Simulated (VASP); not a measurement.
Data:

```
MoTe2
1.0
    3.50479     0.00000     0.00000
   -1.75240     3.03524     0.00000
    0.00000     0.00000    19.06763
Te Mo
2 1
Cartesian
  0.00000   2.02349  11.34958
  0.00000   2.02349   7.71805
  1.75240   1.01174   9.53381
```

Method: PBE GGA with D3 dispersion (Becke-Johnson damping), VASP's PBE PAW potentials (set 64) (plane waves; VASP 6.6.1). Settings: PREC = Normal, 400 eV cut-off, 12×12×1 Γ-centred mesh, Gaussian smearing of 0.050 eV, potentials Te Mo_sv.

Task: What does the run give for the energy per atom (σ→0)?

Result: 
```yaml
energy per atom (σ→0): -6.404 eV/atom
```

Total energies compare only between runs with the same potentials, cut-off and functional.

The cell is a sheet with vacuum, built from MoTe2 (2H layered).
